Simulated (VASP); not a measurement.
All values below come from LDA (Ceperley-Alder, Perdew-Zunger), VASP's LDA PAW potentials (set 64) (plane waves; VASP 6.6.1).

A VASP calculation is set up with these files.

### INCAR
```
SYSTEM = Mg3Sb2
PREC = Accurate
ENCUT = 400
EDIFF = 1E-7
NELM = 100
ALGO = Normal
LREAL = .FALSE.
LASPH = .TRUE.
ISMEAR = 0
SIGMA = 0.01
LMAXMIX = 4
LWAVE = .FALSE.
LCHARG = .FALSE.
LOPTICS = .TRUE.
NBANDS = 36
NEDOS = 1001
CSHIFT = 0.1
```

File KPOINTS:
```
Automatic mesh
0
Gamma
13 13 7
0 0 0
```

**POSCAR**
```
Mg3Sb2
1
    2.2513947896    -3.8995303163     0.0000000000
    2.2513947896     3.8995303163     0.0000000000
    0.0000000000     0.0000000000     7.1036888799
Mg Sb
3 2
Direct
  1.0000000000   1.0000000000   0.0000000000
  0.3333330000   0.6666670000   0.6326640209
  0.6666670000   0.3333330000   0.3673359791
  0.3333330000   0.6666670000   0.2241332862
  0.6666670000   0.3333330000   0.7758667138
```

POTCAR, in this order: Mg Sb (LDA.64 set). Program: vasp_std.

Estimate the energy per atom (σ→0).

| Property | Result |
|---|---|
| energy per atom (σ→0) | -3.419 eV/atom |

OSZICAR:
```
...
DAV:   8    -0.170948469615E+02    0.46575E-02   -0.21674E-02  9692   0.393E-01    0.235E-01
DAV:   9    -0.170947828948E+02    0.64067E-04   -0.55389E-04 10876   0.860E-02    0.569E-02
DAV:  10    -0.170947398601E+02    0.43035E-04   -0.77455E-05 10292   0.278E-02    0.656E-02
DAV:  11    -0.170947427753E+02   -0.29152E-05   -0.91279E-06 10920   0.784E-03    0.691E-03
DAV:  12    -0.170947401623E+02    0.26130E-05   -0.27753E-06  9952   0.506E-03    0.106E-02
DAV:  13    -0.170947402161E+02   -0.53777E-07   -0.48153E-07 11056   0.175E-03
   1 F= -.17094740E+02 E0= -.17094740E+02  d E =-.187280E-20
 imaginary and real dielectric function
```

The compound is Mg3Sb2 in the a-la2o3 structure. It was relaxed first.
